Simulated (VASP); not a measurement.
A 71-atom supercell of GaN (wurtzite) holds C on the Ga site with a neighbouring N vacancy in charge state +1. It is relaxed twice in PBE, with the total moment held at 1 and at 3 μB, and the HSE06 energies are taken at these fixed structures. The numbers are results of HSE06 screened hybrid, VASP's PBE PAW potentials (set 64) (plane waves; VASP), not measurements. Numerical set-up: PREC = Normal, LREAL = Auto, ISYM = 0, NELECT = 283.0, EDIFF = 1E-5, 400 eV cut-off, 1×1×1 Γ-centred mesh, Gaussian smearing of 0.050 eV, potentials Ga N C.

The cell is charged, with a uniform compensating background. The supercell is sampled at Γ alone, which is coarse: total energies, pressure and levels can be off, energies of defects by several tenths of an eV.

### Question
Which spin state lies lower, and by how much?

### Answer
The state with 1 μB lies lower, by 2.28 eV.

The cell is a supercell with a defect, built from GaN (wurtzite). The cell's shape and the atoms' positions come from PBE relaxations.
